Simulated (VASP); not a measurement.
Input:

```yaml
crystal:
  lattice:
    - [0.00000, 3.23850, 3.23850]
    - [3.23850, 0.00000, 3.23850]
    - [3.23850, 3.23850, 0.00000]
  atoms:
    - { symbol: Mg, position: [0.25000, 0.25000, 0.25000] }
    - { symbol: Mg, position: [0.75000, 0.75000, 0.75000] }
    - { symbol: Si, position: [0.00000, 0.00000, 0.00000] }
```

Level of theory: PBE GGA, VASP's PBE PAW potentials (set 64) (plane waves; VASP 6.6.1). Numerical set-up: 400 eV cut-off, 6×6×6 Γ-centred mesh, Gaussian smearing of 0.050 eV, potentials Mg Si.

Question: Give the stress tensor in GPa (positive for a compressed cell).

Answer: 
```
-2.70   0.00   0.00
 0.00  -2.70   0.00
 0.00   0.00  -2.70
```
The pressure is its mean diagonal, -2.70 GPa.

The compound is Mg2Si in the antifluorite structure. The cell was not relaxed at this level.
